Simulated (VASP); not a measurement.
# InP (F-43m) in VASP: single point with HSE06

Aim: the single point of InP with HSE06.

Everything below comes from runs of VASP 6.6.1. Logs are shortened: lines on timing, memory, paths and dates and some standing lists are left out, and cuts for length are marked.

## (1) The cell of the first run

It takes space group F-43m (No. 216, cubic). Conventional cell: a = 5.880 Å, b = 5.880 Å, c = 5.880 Å, α = 90.00°, β = 90.00°, γ = 90.00°. Within 3.4 Å of In (site symmetry -43m) lie 4 P at 2.55 Å. P (site symmetry -43m) has 4 In at 2.55 Å within 3.4 Å.

## (2) Single point, HSE06

File POSCAR:

```
InP
1.0
    0.0000000000      2.9400000000      2.9400000000
    2.9400000000      0.0000000000      2.9400000000
    2.9400000000      2.9400000000      0.0000000000
In P
1 1
Direct
    0.0000000000      0.0000000000      0.0000000000
    0.2500000000      0.2500000000      0.2500000000
```

File INCAR.step1:

```
PREC = Accurate
ENCUT = 520
EDIFF = 1E-5
ISMEAR = -1
SIGMA = 0.01
LREAL = False
LASPH = True
NELM = 100
ALGO = Normal
ISIF = 2
LWAVE = True
LCHARG = False
NBANDS = 16
GGA = PE
LUSENCCL = False
```

File INCAR.step2:

```
PREC = Accurate
ENCUT = 520
EDIFF = 1E-6
ISMEAR = -1
SIGMA = 0.01
LREAL = False
LASPH = True
NELM = 100
ALGO = Normal
ISIF = 2
LWAVE = False
LCHARG = False
GGA = PE
LHFCALC = True
HFSCREEN = 0.2079
PRECFOCK = Normal
NBANDS = 16
ISTART = 1
LUSENCCL = False
```

File KPOINTS:

```
Automatic mesh
0
Gamma
  6 6 6
```

Potentials or basis: VASP PAW PBE potentials, release 64 (In_d, P).

Started as:

```console
cat potpaw_PBE.64/In_d/POTCAR potpaw_PBE.64/P/POTCAR > POTCAR
cp INCAR.step1 INCAR
mpirun -np 1 vasp_std > vasp.out
cp INCAR.step2 INCAR
mpirun -np 1 vasp_std > vasp.out
```

OUTCAR:

```text
PREC = Accurate
   ENCUT = 520
   EDIFF = 1E-6
   ISMEAR = -1
   LREAL = False
   LASPH = True
   NELM = 100
   ISIF = 2
   GGA = PE
   LHFCALC = True
   HFSCREEN = 0.2079
   PRECFOCK = Normal
   ISTART = 1

 ion  position               nearest neighbor table
   1  0.000  0.000  0.000-   2 2.55   2 2.55   2 2.55   2 2.55
   2  0.250  0.250  0.250-   1 2.55   1 2.55   1 2.55   1 2.55

  LATTYP: Found a face centered cubic cell.
 ALAT       =     5.8800000000

  Lattice vectors:

 A1 = (   0.0000000000,   2.9400000000,   2.9400000000)
 A2 = (   2.9400000000,   0.0000000000,   2.9400000000)
 A3 = (   2.9400000000,   2.9400000000,   0.0000000000)

Analysis of symmetry for initial positions (statically):
=====================================================================
 Subroutine PRICEL returns:
 Original cell was already a primitive cell.

 Routine SETGRP: Setting up the symmetry group for a
 face centered cubic supercell.

 Subroutine GETGRP returns: Found 24 space group operations
 (whereof 24 operations were pure point group operations)
 out of a pool of 48 trial point group operations.

The static configuration has the point symmetry T_d .

Analysis of symmetry for dynamics (positions and initial velocities):
=====================================================================
 Subroutine PRICEL returns:
 Original cell was already a primitive cell.

 Routine SETGRP: Setting up the symmetry group for a
 face centered cubic supercell.

 Subroutine GETGRP returns: Found 24 space group operations
 (whereof 24 operations were pure point group operations)
 out of a pool of 48 trial point group operations.

The dynamic configuration has the point symmetry T_d .

 Subroutine INISYM returns: Found 24 space group operations
 (whereof 24 operations are pure point group operations),
 and found     1 'primitive' translations

----------------------------------------------------------------------------------------

                                     Primitive cell

  volume of cell :      50.8244

  direct lattice vectors                    reciprocal lattice vectors
     0.000000000  2.940000000  2.940000000    -0.170068027  0.170068027  0.170068027
     2.940000000  0.000000000  2.940000000     0.170068027 -0.170068027  0.170068027
     2.940000000  2.940000000  0.000000000     0.170068027  0.170068027 -0.170068027

  length of vectors
     4.157787873  4.157787873  4.157787873     0.294566464  0.294566464  0.294566464

  position of ions in fractional coordinates (direct lattice)
     0.000000000  0.000000000  0.000000000
     0.250000000  0.250000000  0.250000000

  ion indices of the primitive-cell ions
   primitive index   ion index
                 1           1
                 2           2

----------------------------------------------------------------------------------------

 KPOINTS: Automatic mesh

Automatic generation of k-mesh.
 Grid dimensions read from file:
 generate k-points for:    6    6    6

 Generating k-lattice:

  Cartesian coordinates                     Fractional coordinates (reciprocal lattice)
    -0.028344671  0.028344671  0.028344671     0.166666667  0.000000000  0.000000000
     0.028344671 -0.028344671  0.028344671     0.000000000  0.166666667  0.000000000
     0.028344671  0.028344671 -0.028344671     0.000000000  0.000000000  0.166666667

  Length of vectors
     0.049094411  0.049094411  0.049094411

  Shift w.r.t. Gamma in fractional coordinates (k-lattice)
     0.000000000  0.000000000  0.000000000

 Subroutine IBZKPT returns following result:
 ===========================================

 Found     16 irreducible k-points:

 Following reciprocal coordinates:
            Coordinates               Weight
  0.000000  0.000000  0.000000      1.000000
  0.166667  0.000000  0.000000      8.000000
  0.333333  0.000000  0.000000      8.000000
  0.500000  0.000000  0.000000      4.000000
  0.166667  0.166667  0.000000      6.000000
  0.333333  0.166667  0.000000     24.000000
[... 8 lines left out ...]
 -0.333333  0.333333  0.166667     24.000000
 -0.333333  0.500000  0.166667     12.000000
   k-points           NKPTS =     16   k-points in BZ     NKDIM =    216   number of bands    NBANDS=     16
   number of dos      NEDOS =    301   number of ions     NIONS =      2
   total plane-waves  NPLWV =  32768
   dimension x,y,z NGX =    32 NGY =   32 NGZ =   32
   dimension x,y,z NGXF=    64 NGYF=   64 NGZF=   64
   ions per type =               1   1
   NGX,Y,Z   is equivalent  to a cutoff of  12.79, 12.79, 12.79 a.u.
   NGXF,Y,Z  is equivalent  to a cutoff of  25.59, 25.59, 25.59 a.u.
 SYSTEM =  unknown system
   PREC   = accura    normal or accurate (medium, high low for compatibility)
   ISTART =      1    job   : 0-new  1-cont  2-samecut
   ICHARG =      0    charge: 1-file 2-atom 10-const
   ISPIN  =      1    spin polarized calculation?
   LNONCOLLINEAR =      F non collinear calculations
   LSORBIT =      F    spin-orbit coupling
   LASPH  =      T    aspherical Exc in radial PAW
   ENCUT  =  520.0 eV  38.22 Ry    6.18 a.u.   7.73  7.73  7.73*2*pi/ulx,y,z
   NELM   =    100;   NELMIN=  2; NELMDL=  0     # of ELM steps
   EDIFF  = 0.1E-05   stopping-criterion for ELM
   LREAL  =      F    real-space projection
   EDIFFG = 0.1E-04   stopping-criterion for IOM
   NSW    =      0    number of steps for IOM
   IBRION =     -1    ionic relax: 0-MD 1-quasi-New 2-CG
   NFREE  =      0    steps in history (QN), initial steepest desc. (CG)
   ISIF   =      2    stress and relaxation
   ISYM   =      3    0-nonsym 1-usesym 2-fastsym
   POTIM  = 0.5000    time-step for ionic-motion
   TEBEG  =    0.0;   TEEND  =   0.0 temperature during run
   PSTRESS=    0.0 pullay stress
   NELECT =      18.0000    total number of electrons
   NUPDOWN=      -1.0000    fix difference up-down
   EMIN   =  10.00;   EMAX   =-10.00  energy-range for DOS
   EFERMI =   0.00;   METHOD = LEGACY
   ISMEAR =    -1;   SIGMA  =   0.01  broadening in eV -4-tet -1-fermi 0-gaus
   EFERMI_NEDOS =   21; number of points for ismear=-14 and -15
   IALGO  =     38    algorithm
   IMIX   =      1    mixing-type and parameters
     AMIX     =   0.40;   BMIX     =  1.00
     AMIX_MAG =   1.60;   BMIX_MAG =  1.00
  volume/ion in A,a.u.               =      25.41       171.49
  Fermi-wavevector in a.u.,A,eV,Ry     =   1.158266  2.188806 18.253308  1.341580
  Thomas-Fermi vector in A             =   2.294870
   LORBIT       =      0    0 simple, 1 ext, 2 COOP (PROOUT), +10 PAW based schemes
   GGA     = PE    functional components
   LHFCALC =     T    Hartree Fock is set to
   PRECFOCK=normal    Normal, Fast or Accurate (Low or Medium for compatibility)
   ENCUT4O =  -1.0   cutoff for four orbital integrals eV
   NKREDX  =     1    reduce k-point grid by
   NKREDY  =     1    reduce k-point grid by
   NKREDZ  =     1    reduce k-point grid by
   AEXX    =    0.2500 exact exchange contribution
   HFSCREEN=    0.2079 screening length (either q_TF or 0.3 A-1)
   HFSCREENC=   0.2079 screening length for correlation (either q_TF or 0.3 A-1)
   ENCUTFOCK=  -1.0 apply spherical cutoff to Coloumb kernel
   IVDW    =     0    specifies the selected vdW correction
   LEPSILON=     F    determine dielectric tensor
   LRPA    =     F    only Hartree local field effects (RPA)
 non-spin polarized calculation
  energy-cutoff  :      520.00
  volume of cell :       50.82
 maximum number of plane-waves:      1381
  NGX = 24; NGY = 24; NGZ = 24

 number of electron      18.0000007 magnetization

 Free energy of the ion-electron system (eV)
  ---------------------------------------------------
  ext. energy  EPLUGINS =         0.00000000
  ---------------------------------------------------
  free energy    TOTEN  =        -9.98461137 eV

  energy without entropy =       -9.98461137  energy(sigma->0) =       -9.98461137

 E-fermi :   4.8857     XC(G=0):  -7.6964

 val. band max:        4.6633595852   @ k =   0.0000   0.0000   0.0000
 cond. band min:       6.1032482952   @ k =   0.0000   0.0000   0.0000
 fundamental gap:      1.4398887100
 Fermi energy:         4.8857418740

 k-point     1 :       0.0000    0.0000    0.0000
  band No.  band energies     occupation
      1     -11.2029      2.00000
      2     -11.2029      2.00000
      3     -11.2029      2.00000
      4     -11.0460      2.00000
      5     -11.0460      2.00000
      6      -8.0083      2.00000
[... 8 lines left out ...]
     15      15.1456      0.00000
     16      15.1456      0.00000

 k-point     2 :       0.1667    0.0000    0.0000
  band No.  band energies     occupation
      1     -11.2321      2.00000
      2     -11.1907      2.00000
      3     -11.1907      2.00000
      4     -11.0457      2.00000
      5     -11.0457      2.00000
      6      -7.6732      2.00000
[... 8 lines left out ...]
     15      14.2355      0.00000
     16      15.0955      0.00000

 k-point     3 :       0.3333    0.0000    0.0000
  band No.  band energies     occupation
      1     -11.2872      2.00000
      2     -11.1708      2.00000
      3     -11.1708      2.00000
      4     -11.0401      2.00000
      5     -11.0401      2.00000
      6      -6.8080      2.00000
[... 8 lines left out ...]
     15      14.7762      0.00000
     16      14.7762      0.00000

 k-point     4 :       0.5000    0.0000    0.0000
  band No.  band energies     occupation
      1     -11.3133      2.00000
      2     -11.1638      2.00000
      3     -11.1638      2.00000
      4     -11.0341      2.00000
      5     -11.0341      2.00000
      6      -6.1687      2.00000
[... 8 lines left out ...]
     15      16.4733      0.00000
     16      16.4733      0.00000

 k-point     5 :       0.1667    0.1667    0.0000
  band No.  band energies     occupation
      1     -11.2540      2.00000
      2     -11.1781      2.00000
      3     -11.1781      2.00000
      4     -11.0563      2.00000
      5     -11.0379      2.00000
      6      -7.5625      2.00000
[... 8 lines left out ...]
     15      15.4223      0.00000
     16      16.2198      0.00000

 k-point     6 :       0.3333    0.1667    0.0000
  band No.  band energies     occupation
      1     -11.2975      2.00000
      2     -11.1603      2.00000
      3     -11.1554      2.00000
      4     -11.0610      2.00000
      5     -11.0310      2.00000
      6      -6.8641      2.00000
[... 8 lines left out ...]
     15      15.7181      0.00000
     16      16.4145      0.00000
[... 115 lines left out ...]
 k-point    13 :       0.5000    0.5000    0.0000
  band No.  band energies     occupation
      1     -11.3799      2.00000
      2     -11.1003      2.00000
      3     -11.1003      2.00000
      4     -11.0951      2.00000
      5     -11.0134      2.00000
      6      -5.4681      2.00000
[... 8 lines left out ...]
     15      16.6365      0.00000
     16      17.6338      0.00000

 k-point    14 :       0.5000    0.3333    0.1667
  band No.  band energies     occupation
      1     -11.3280      2.00000
      2     -11.1484      2.00000
      3     -11.1312      2.00000
      4     -11.0649      2.00000
      5     -11.0293      2.00000
      6      -6.1334      2.00000
[... 8 lines left out ...]
     15      16.9130      0.00000
     16      17.6421      0.00000

 k-point    15 :      -0.3333    0.3333    0.1667
  band No.  band energies     occupation
      1     -11.3374      2.00000
      2     -11.1484      2.00000
      3     -11.1205      2.00000
      4     -11.0597      2.00000
      5     -11.0339      2.00000
      6      -5.6260      2.00000
[... 8 lines left out ...]
     15      16.8638      0.00000
     16      17.4682      0.00000

 k-point    16 :      -0.3333    0.5000    0.1667
  band No.  band energies     occupation
      1     -11.3566      2.00000
      2     -11.1309      2.00000
      3     -11.1070      2.00000
      4     -11.0742      2.00000
      5     -11.0259      2.00000
      6      -5.4094      2.00000
[... 8 lines left out ...]
     15      17.1555      0.00000
     16      17.8465      0.00000

------------------------ aborting loop because EDIFF is reached ----------------------------------------

  FORCE on cell =-STRESS in cart. coord.  units (eV):
  Direction    XX          YY          ZZ          XY          YZ          ZX
  --------------------------------------------------------------------------------------
  -------------------------------------------------------------------------------------
  Total        0.1958999      0.1958999      0.1958999      0.0000000      0.0000000     -0.0000000
  in kB        6.1755101      6.1755101      6.1755101      0.0000000      0.0000000     -0.0000000
  external PRESSURE =       6.1755101 kB  Pullay stress =       0.0000000 kB

 VOLUME and BASIS-vectors are now :
 -----------------------------------------------------------------------------
  energy-cutoff  :      520.00
  volume of cell :       50.82
      direct lattice vectors                 reciprocal lattice vectors
     0.000000000  2.940000000  2.940000000    -0.170068027  0.170068027  0.170068027
     2.940000000  0.000000000  2.940000000     0.170068027 -0.170068027  0.170068027
     2.940000000  2.940000000  0.000000000     0.170068027  0.170068027 -0.170068027

 POSITION                                       TOTAL-FORCE (eV/Angst)
 -----------------------------------------------------------------------------------
      0.00000      0.00000      0.00000        -0.000000     -0.000000     -0.000000
      1.47000      1.47000      1.47000         0.000000      0.000000      0.000000
 -----------------------------------------------------------------------------------
    total drift:                                0.000062      0.000053      0.000035

  FREE ENERGIE OF THE ION-ELECTRON SYSTEM (eV)
  ---------------------------------------------------
  free  energy   TOTEN  =        -9.9846113662 eV

  energy  without entropy=       -9.9846113662  energy(sigma->0) =       -9.98461137
```

Run time: 50 min. Hardware: 1 × NVIDIA H100 80GB with 1 thread of AMD EPYC 7R13 (Zen 3), shared host; peak memory 1.2 GiB.

Results:

```
Free energy            : -9.9846 eV
Pressure               : 0.6 GPa
Band gap on the k mesh : 1.44 eV
```

Caveat: the PAW data sets were made with another functional, which shifts forces and pressure a little; spin-orbit coupling is left out, which moves the levels of the heavy elements.
